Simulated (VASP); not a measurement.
VASP runs on SnS2 share one base input (PBE GGA, plane waves, VASP's PBE PAW potentials (set 64)) and change the settings named in each case.

### INCAR
```
SYSTEM = SnS2
PREC = Accurate; ENCUT = 300; LREAL = .FALSE.
LASPH = .TRUE.
EDIFF = 1E-6; NELM = 100; ALGO = Normal
LMAXMIX = 4
ISMEAR = 0; SIGMA = 0.1
GGA = PE
ISIF = 2
LWAVE = .FALSE.; LCHARG = .FALSE.
```

### POSCAR
```
SnS2
1
    3.2077790000     0.0000000000     0.0000000000
   -1.6038900000     2.7780180000     0.0000000000
    0.0000000000     0.0000000000    17.0568720000
Sn S
1 2
Direct
  0.6666670000   0.3333330000   0.5000000000
  0.3333330000   0.6666670000   0.4103920000
  0.3333330000   0.6666670000   0.5896080000
```

KPOINTS:
```
Regular mesh
0
gamma
8 8 1
```

POTCAR, in this order: Sn_d S (PBE.64 set). Program: vasp_std.

```csv
change,E(σ→0) (eV/atom)
base run,-3.5243
"GGA removed, POTCAR Sn_d S (LDA.64 set)",-4.2822
"GGA_COMPAT = .FALSE., LNONCOLLINEAR = .TRUE., LSORBIT = .TRUE., MAGMOM = 0.0 0.0 0.0 0.0 0.0 0.0 0.0 0.0 0.0, program vasp_ncl",-3.5403
KPOINTS 4×4×1 Γ-centred mesh,-3.4579
```
 Energies of different potentials or functionals have different zeros.  The cell holds a wide vacuum, so values per volume refer to the whole cell. Unless said otherwise, spin-orbit coupling is left out, though it shifts the bands of the heavy elements here.

Left out are runs that ran out of time, are held back, or changed the cell or the kind of run, fixed moments of cells without a moment, rows past the twelfth, gaps on odd meshes, pressures of charged cells and columns that move by less than the noise.

The cell is a hypothetical single layer of SnS2 with vacuum, in the trigonal-prismatic (1H, P-6m2) form and not the octahedral (1T) form of real SnS2. Its generated geometry is strongly compressed in plane and was not relaxed, so these energies aren't those of the real material.
